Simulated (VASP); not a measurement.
Calculation: PBE GGA, VASP's PBE PAW potentials (set 64) (plane waves; VASP 6.6.1).

A VASP calculation is set up with these files.

**POSCAR**
```
Si slab of Si/ZrO2
1.0
  3.8402970000   0.0000000000   0.0000000000
 -1.9201480000   3.3257950000   0.0000000000
  0.0000000000   0.0000000000  22.0550760000
Si
6
Cartesian
  1.9201505868   1.1085972247   8.2838865456
  0.0000000000   0.0000000000   7.5000050344
 -0.0000015868   2.2171977753  11.4194787556
  1.9201505868   1.1085972247  10.6355972444
  0.0000000000   0.0000000000  14.5550709656
 -0.0000015868   2.2171977753  13.7711894544
```

### INCAR
```
SYSTEM=Si slab of Si/ZrO2
PREC=Normal; ENCUT=450; LREAL=Auto
LASPH=.True.; SYMPREC=1E-4
EDIFF=1E-5; NELM=100; NELMIN=4
ALGO=Normal
ISMEAR=1; SIGMA=0.1
GGA=PE
IBRION=2; NSW=70; ISIF=2
EDIFFG=-0.03
LWAVE=.True.; LCHARG=.False.
DIPOL=0.5 0.5 0.5
LDIPOL=.True.; IDIPOL=3
```

File KPOINTS:
```
Automatic mesh
0
G
7 7 1
```

POTCAR, in this order: Si (PBE.64 set). Program: vasp_std.

Output

OSZICAR:
```
       N       E                     dE             d eps       ncg     rms          rms(c)
DAV:   1     0.106666128173E+03    0.10667E+03   -0.76754E+03   256   0.983E+02
DAV:   2    -0.236246342748E+02   -0.13029E+03   -0.12871E+03   384   0.173E+02
DAV:   3    -0.305812246299E+02   -0.69566E+01   -0.68567E+01   304   0.459E+01
DAV:   4    -0.307889271027E+02   -0.20770E+00   -0.20763E+00   448   0.928E+00
DAV:   5    -0.307910467534E+02   -0.21197E-02   -0.21196E-02   392   0.970E-01    0.798E+00
DAV:   6    -0.302669495693E+02    0.52410E+00   -0.81715E-01   352   0.369E+00    0.471E+00
DAV:   7    -0.300774064389E+02    0.18954E+00   -0.60185E-01   336   0.379E+00    0.707E-01
DAV:   8    -0.300786808884E+02   -0.12744E-02   -0.35698E-02   376   0.118E+00    0.301E-01
DAV:   9    -0.300782545240E+02    0.42636E-03   -0.52366E-03   336   0.436E-01    0.137E-01
DAV:  10    -0.300782723038E+02   -0.17780E-04   -0.13251E-03   392   0.206E-01    0.773E-02
DAV:  11    -0.300781764607E+02    0.95843E-04   -0.34878E-04   352   0.923E-02    0.338E-02
DAV:  12    -0.300781092270E+02    0.67234E-04   -0.34819E-04   368   0.787E-02    0.184E-02
DAV:  13    -0.300782321965E+02   -0.12297E-03   -0.10027E-04   320   0.433E-02    0.998E-03
DAV:  14    -0.300782479678E+02   -0.15771E-04   -0.14081E-05   304   0.160E-02    0.822E-03
DAV:  15    -0.300783096205E+02   -0.61653E-04   -0.14059E-05   256   0.165E-02    0.410E-03
DAV:  16    -0.300783431501E+02   -0.33530E-04   -0.41071E-06   288   0.737E-03    0.427E-03
DAV:  17    -0.300783998473E+02   -0.56697E-04   -0.38831E-06   248   0.886E-03    0.214E-03
DAV:  18    -0.300784266797E+02   -0.26832E-04   -0.16174E-06   216   0.504E-03    0.123E-03
DAV:  19    -0.300784381731E+02   -0.11493E-04   -0.73813E-07   200   0.309E-03    0.748E-04
DAV:  20    -0.300784413908E+02   -0.32177E-05   -0.16262E-07   160   0.170E-03
   1 F= -.30078441E+02 E0= -.30076965E+02  d E =-.300784E+02
       N       E                     dE             d eps       ncg     rms          rms(c)
DAV:   1    -0.301301417462E+02   -0.51704E-01   -0.96932E-01   296   0.563E+00    0.407E-01
DAV:   2    -0.301336946091E+02   -0.35529E-02   -0.47857E-02   376   0.133E+00    0.178E-01
DAV:   3    -0.301332857351E+02    0.40887E-03   -0.27918E-03   400   0.316E-01    0.933E-02
DAV:   4    -0.301332160533E+02    0.69682E-04   -0.59431E-04   384   0.142E-01    0.265E-02
DAV:   5    -0.301332289954E+02   -0.12942E-04   -0.77304E-05   336   0.535E-02    0.137E-02
DAV:   6    -0.301332277254E+02    0.12700E-05   -0.43044E-06   168   0.149E-02
   2 F= -.30133228E+02 E0= -.30133000E+02  d E =-.547863E-01
       N       E                     dE             d eps       ncg     rms          rms(c)
DAV:   1    -0.301384908286E+02   -0.52618E-02   -0.14693E-01   288   0.218E+00    0.147E-01
DAV:   2    -0.301390090709E+02   -0.51824E-03   -0.78327E-03   384   0.525E-01    0.579E-02
DAV:   3    -0.301390019497E+02    0.71211E-05   -0.42711E-04   392   0.119E-01    0.341E-02
DAV:   4    -0.301389994341E+02    0.25156E-05   -0.42454E-05   360   0.428E-02
   3 F= -.30138999E+02 E0= -.30139192E+02  d E =-.605580E-01
       N       E                     dE             d eps       ncg     rms          rms(c)
DAV:   1    -0.301391053007E+02   -0.10335E-03   -0.46232E-03   288   0.387E-01    0.263E-02
DAV:   2    -0.301391223836E+02   -0.17083E-04   -0.24123E-04   368   0.918E-02    0.111E-02
DAV:   3    -0.301391237890E+02   -0.14054E-05   -0.96259E-06   216   0.210E-02    0.604E-03
DAV:   4    -0.301391260786E+02   -0.22896E-05   -0.30901E-06   184   0.137E-02
   4 F= -.30139126E+02 E0= -.30139403E+02  d E =-.606847E-01
       N       E                     dE             d eps       ncg     rms          rms(c)
DAV:   1    -0.301421459739E+02   -0.30222E-02   -0.36719E-02   304   0.123E+00    0.975E-02
DAV:   2    -0.301422187156E+02   -0.72742E-04   -0.24682E-03   416   0.296E-01    0.428E-02
DAV:   3    -0.301422179697E+02    0.74593E-06   -0.12903E-04   352   0.678E-02    0.194E-02
DAV:   4    -0.301422140890E+02    0.38807E-05   -0.68988E-06   272   0.179E-02
   5 F= -.30142214E+02 E0= -.30142171E+02  d E =-.308801E-02
       N       E                     dE             d eps       ncg     rms          rms(c)
DAV:   1    -0.301427936818E+02   -0.57571E-03   -0.16693E-02   312   0.830E-01    0.674E-02
DAV:   2    -0.301428303016E+02   -0.36620E-04   -0.11545E-03   416   0.201E-01    0.288E-02
DAV:   3    -0.301428303775E+02   -0.75851E-07   -0.59116E-05   344   0.459E-02    0.132E-02
DAV:   4    -0.301428287475E+02    0.16300E-05   -0.34062E-06   240   0.126E-02
   6 F= -.30142829E+02 E0= -.30142600E+02  d E =-.370267E-02
```

File OUTCAR:
```
------------------------ aborting loop because EDIFF is reached ----------------------------------------
  FORCE on cell =-STRESS in cart. coord.  units (eV):
  Direction    XX          YY          ZZ          XY          YZ          ZX
  --------------------------------------------------------------------------------------
  Total        1.3838704      1.3838706      0.0799721      0.0000002      0.0000000      0.0000000
  in kB        7.8711311      7.8711323      0.4548628      0.0000012      0.0000000      0.0000000
  external PRESSURE =       5.3990421 kB  Pullay stress =       0.0000000 kB
  volume of cell :      281.69
      direct lattice vectors                 reciprocal lattice vectors
     3.840297000  0.000000000  0.000000000     0.260396527  0.150339955  0.000000000
    -1.920148000  3.325795000  0.000000000     0.000000000  0.300679988  0.000000000
     0.000000000  0.000000000 22.055076000     0.000000000  0.000000000  0.045341036
 POSITION                                       TOTAL-FORCE (eV/Angst)
 -----------------------------------------------------------------------------------
      1.92015      1.10860      8.22295         0.000000      0.000000     -0.000864
     -1.92015      3.32579      7.53527        -0.000000     -0.000000     -0.014832
     -0.00000      2.21720     11.40957        -0.000000     -0.000000      0.005359
      1.92015      1.10860     10.64550         0.000000      0.000000     -0.005359
      0.00000      0.00000     14.51981        -0.000000      0.000000      0.014832
     -0.00000      2.21720     13.83213        -0.000000      0.000000      0.000864
 -----------------------------------------------------------------------------------
    total drift:                                0.000000     -0.000000     -0.000000
  FREE ENERGIE OF THE ION-ELECTRON SYSTEM (eV)
  ---------------------------------------------------
  free  energy   TOTEN  =       -30.1428287475 eV

  energy  without entropy=      -30.1421420454  energy(sigma->0) =      -30.14259985

 reached required accuracy - stopping structural energy minimisation
```
(Selected blocks of OUTCAR.)

File CONTCAR:
```
Si slab of Si/ZrO2
   1.00000000000000
     3.8402970000000001    0.0000000000000000    0.0000000000000000
    -1.9201480000000000    3.3257949999999998    0.0000000000000000
     0.0000000000000000    0.0000000000000000   22.0550759999999997
  Si
     6
Direct
     0.6666669999999968    0.3333330000000032    0.3728368633799706
     0.0000000000000000    1.0000000000000000    0.3416568628388268
     0.3333330000000032    0.6666669999999968    0.5173218263178494
     0.6666669999999968    0.3333330000000032    0.4826781736821505
     0.0000000000000000    0.0000000000000000    0.6583431371611731
     0.3333330000000032    0.6666669999999968    0.6271631366200294
```

The cell is a thin, bare slab with vacuum, cut from Si (diamond). Its surface atoms have dangling bonds, and the small lateral cell, held fixed, rules out the larger-period reconstructions of real silicon surfaces. The run is without spin polarization, so magnetic states of the dangling bonds weren't tried.
